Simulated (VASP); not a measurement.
OSZICAR of a VASP run on Be (atoms displaced from the P6_3/mmc structure):

OSZICAR:
```
       N       E                     dE             d eps       ncg     rms          rms(c)
DAV:   1    -0.510514912609E+01   -0.51051E+01   -0.12928E+03  4644   0.348E+02
DAV:   2    -0.754842119774E+01   -0.24433E+01   -0.23642E+01  6666   0.371E+01
DAV:   3    -0.755972130915E+01   -0.11300E-01   -0.11271E-01  5262   0.249E+00
DAV:   4    -0.755972976898E+01   -0.84598E-05   -0.84588E-05  6672   0.629E-02
DAV:   5    -0.755972977509E+01   -0.61103E-08   -0.66016E-08  5202   0.713E-04    0.123E+00
DAV:   6    -0.750728710774E+01    0.52443E-01   -0.27182E-02  5844   0.118E+00    0.733E-01
DAV:   7    -0.748896131121E+01    0.18326E-01   -0.14821E-02  6582   0.939E-01    0.180E-01
DAV:   8    -0.748822742795E+01    0.73388E-03   -0.74736E-04  4884   0.231E-01    0.951E-03
DAV:   9    -0.748822680771E+01    0.62024E-06   -0.10504E-05  6558   0.271E-02    0.425E-03
DAV:  10    -0.748822721670E+01   -0.40899E-06   -0.55740E-07  3930   0.906E-03
   1 F= -.74882272E+01 E0= -.74841852E+01  d E =-.808400E-02
```

### Question
Which electronic solver shows in the log?

### Answer
It is blocked Davidson (ALGO = Normal, or the opening steps of other solvers). The INCAR had ALGO = Normal.

### Question
Can the final energy be trusted as converged?

### Answer
The run converged. It stopped with EDIFF = 1E-6, NELM = 100 (PBE GGA, plane waves, VASP's PBE PAW potentials (set 64)).

The structure is a typed Be crystal (P6_3/mmc). The cell was not relaxed at this level, atoms are displaced from their ideal sites.
